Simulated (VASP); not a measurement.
Level of theory: PBEsol GGA, VASP's PBE PAW potentials (set 64) (plane waves; VASP 6.6.1).

Gaps are without spin-orbit coupling.

**Question.** Order these relaxed crystals by band gap, smallest first: CsSnI3, Pm-3m (221); Bi2CaMg2, P-3m1 (164); CdS, F-43m (216); Mg3ZnO4, P4/mmm (123).

**Answer.** CsSnI3, Pm-3m (221) (0.14 eV), Bi2CaMg2, P-3m1 (164) (0.49 eV), CdS, F-43m (216) (1.01 eV), Mg3ZnO4, P4/mmm (123) (2.54 eV)
